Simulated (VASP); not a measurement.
Level of theory: PBEsol GGA, VASP's PBE PAW potentials (set 64) (plane waves; VASP 6.6.1).

A VASP calculation is set up with these files.

INCAR:
```
SYSTEM = ZrSe2 monolayer
PREC = Normal; ENCUT = 400; LREAL = F
LASPH = T
EDIFF = 1E-5; NELM = 100; NELMIN = 4
ALGO = Normal; LMAXMIX = 4
ISMEAR = 0; SIGMA = 0.05
GGA = PS
IBRION = 2; NSW = 50; ISIF = 4
EDIFFG = -0.03
LWAVE = T; LCHARG = F
```

**KPOINTS**
```
Automatic mesh
0
Gamma
12 12 1
0 0 0
```

File POSCAR:
```
ZrSe2 monolayer
1.0
  3.7413051303   0.0000000000   0.0000000000
 -1.8706525652   3.2400655088   0.0000000000
  0.0000000000   0.0000000000  19.2193137488
Se Zr
2 1
Cart
  1.8706544358   1.0800207562   8.0367674565
 -0.0000018707   2.1600447526  11.1825462923
  0.0000000000   0.0000000000   9.6096568744
```

POTCAR, in this order: Se Zr_sv (PBE.64 set). Program: vasp_std.

What VASP printed:

### OSZICAR
```
       N       E                     dE             d eps       ncg     rms          rms(c)
DAV:   1     0.146491700032E+03    0.14649E+03   -0.97010E+03   768   0.946E+02
DAV:   2    -0.674779707808E+01   -0.15324E+03   -0.15173E+03   808   0.229E+02
DAV:   3    -0.220564392007E+02   -0.15309E+02   -0.15267E+02  1208   0.654E+01
DAV:   4    -0.223218766455E+02   -0.26544E+00   -0.26526E+00   816   0.941E+00
DAV:   5    -0.223395603659E+02   -0.17684E-01   -0.17683E-01  1072   0.150E+00    0.147E+01
DAV:   6    -0.208510568924E+02    0.14885E+01   -0.67485E+00   704   0.140E+01    0.609E+00
DAV:   7    -0.207530719509E+02    0.97985E-01   -0.57956E-01   784   0.448E+00    0.207E+00
DAV:   8    -0.207488346898E+02    0.42373E-02   -0.78334E-02   896   0.165E+00    0.511E-01
DAV:   9    -0.207470302781E+02    0.18044E-02   -0.76429E-03   888   0.716E-01    0.184E-01
DAV:  10    -0.207461864147E+02    0.84386E-03   -0.17158E-03   896   0.275E-01    0.806E-02
DAV:  11    -0.207462303906E+02   -0.43976E-04   -0.10897E-04   720   0.728E-02    0.291E-02
DAV:  12    -0.207461174235E+02    0.11297E-03   -0.88953E-04   840   0.118E-01    0.246E-02
DAV:  13    -0.207464237907E+02   -0.30637E-03   -0.38511E-05   680   0.389E-02    0.122E-02
DAV:  14    -0.207465986554E+02   -0.17486E-03   -0.38506E-05   784   0.325E-02    0.104E-02
DAV:  15    -0.207466715804E+02   -0.72925E-04   -0.10280E-05   656   0.174E-02    0.501E-03
DAV:  16    -0.207466858645E+02   -0.14284E-04   -0.11942E-05   648   0.132E-02    0.352E-03
DAV:  17    -0.207467115740E+02   -0.25710E-04   -0.10407E-06   552   0.410E-03    0.126E-03
DAV:  18    -0.207467438416E+02   -0.32268E-04   -0.23058E-06   584   0.445E-03    0.135E-03
DAV:  19    -0.207467599636E+02   -0.16122E-04   -0.98604E-07   568   0.313E-03    0.496E-04
DAV:  20    -0.207467628198E+02   -0.28562E-05   -0.10146E-07   480   0.130E-03
   1 F= -.20746763E+02 E0= -.20746763E+02  d E =-.207468E+02
       N       E                     dE             d eps       ncg     rms          rms(c)
DAV:   1    -0.207474062259E+02   -0.64626E-03   -0.30575E-02   608   0.130E+00    0.105E-01
DAV:   2    -0.207472844392E+02    0.12179E-03   -0.16364E-03   760   0.230E-01    0.503E-02
DAV:   3    -0.207472392002E+02    0.45239E-04   -0.11164E-04   872   0.704E-02    0.284E-02
DAV:   4    -0.207472207114E+02    0.18489E-04   -0.24901E-05   680   0.322E-02    0.994E-03
DAV:   5    -0.207472164578E+02    0.42536E-05   -0.37079E-06   448   0.127E-02
   2 F= -.20747216E+02 E0= -.20747216E+02  d E =-.453638E-03
```

**OUTCAR**
```
------------------------ aborting loop because EDIFF is reached ----------------------------------------
  FORCE on cell =-STRESS in cart. coord.  units (eV):
  Direction    XX          YY          ZZ          XY          YZ          ZX
  --------------------------------------------------------------------------------------
  Total        0.0419408      0.0419408      0.0642097     -0.0000000     -0.0000000      0.0000000
  in kB        0.2884248      0.2884249      0.4415669     -0.0000000     -0.0000000      0.0000000
  external PRESSURE =       0.3394722 kB  Pullay stress =       0.0000000 kB
  volume of cell :      232.98
      direct lattice vectors                 reciprocal lattice vectors
     3.739046020 -0.000000000 -0.000000000     0.267447898  0.154411105  0.000000000
    -1.869523010  3.238109062 -0.000000000     0.000000000  0.308822211  0.000000000
    -0.000000000  0.000000000 19.242545163     0.000000000  0.000000000  0.051968177
  FREE ENERGIE OF THE ION-ELECTRON SYSTEM (eV)
  ---------------------------------------------------
  free  energy   TOTEN  =       -20.7472164578 eV

  energy  without entropy=      -20.7472164427  energy(sigma->0) =      -20.74721645

 reached required accuracy - stopping structural energy minimisation
```
(Selected blocks of OUTCAR.)

**CONTCAR**
```
ZrSe2 monolayer
   1.00000000000000
     3.7390460198054636   -0.0000000000000763   -0.0000000000000000
    -1.8695230099527678    3.2381090621761781   -0.0000000000000000
    -0.0000000000000000    0.0000000000000000   19.2425451630369935
  Se              Zr
     2     1
Direct
     0.6666669999999968    0.3333330000000032    0.4179685954768250
     0.3333330000000032    0.6666669999999968    0.5820314045231750
     0.0000000000000000    0.0000000000000000    0.5000000000000000
```

The cell is a sheet with vacuum, built from ZrSe2 (1T layered).
